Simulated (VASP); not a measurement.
Data:

```xyz
6
Lattice="3.3830 0.0000 0.0000 -1.6915 2.9298 0.0000 0.0000 0.0000 13.9982" Properties=species:S:1:pos:R:3 pbc="T T T"
W      1.6915     0.9766    10.4986
W      0.0000     1.9532     3.4995
Se     0.0000     1.9532    12.1924
Se     1.6915     0.9766     1.8058
Se     1.6915     0.9766     5.1933
Se     0.0000     1.9532     8.8049
```

The numbers are results of PBE GGA, VASP's PBE PAW potentials (set 64) (plane waves; VASP 6.6.1), not measurements. Settings: 300 eV cut-off, 9×9×2 Γ-centred mesh, Fermi-Dirac smearing of 0.010 eV, potentials W_sv Se.

At this cut-off the stress carries a Pulay error, which pulls relaxed volumes low.

The ions, cell shape and volume are relaxed. Give the cell that the relaxation ends in.

```xyz
6
Lattice="3.3195 0.0000 0.0000 -1.6597 2.8748 0.0000 0.0000 0.0000 14.2882" Properties=species:S:1:pos:R:3 pbc="T T T"
W      1.6597     0.9583    10.7162
W      0.0000     1.9165     3.5721
Se     0.0000     1.9165    12.3973
Se     1.6597     0.9583     1.8909
Se     1.6597     0.9583     5.2532
Se     0.0000     1.9165     9.0350
```
Space group P6_3/mmc (194), at a tolerance of 0.03 Å.

How do energy and volume change from the first to the last step?

The energy (σ→0) changes by -16.9 meV/atom and the volume by -1.7 %, in 23 ionic steps.

The structure comes from a computed database's WSe2 entry; how it stands against other phases isn't given here. This run relaxes it without a dispersion correction, so the van der Waals gap between the layers, and with it c, comes out well above the measured one. The energy is very flat along c, so c is also fixed only loosely by the cut-off and the stopping threshold. Symmetry was kept, so distortions that lower it aren't found. The run is one of a series of settings (EDIFFG = -0.01, IBRION = 2, ISIF = 3, NSW = 50 against the base run), some of them coarse on purpose.
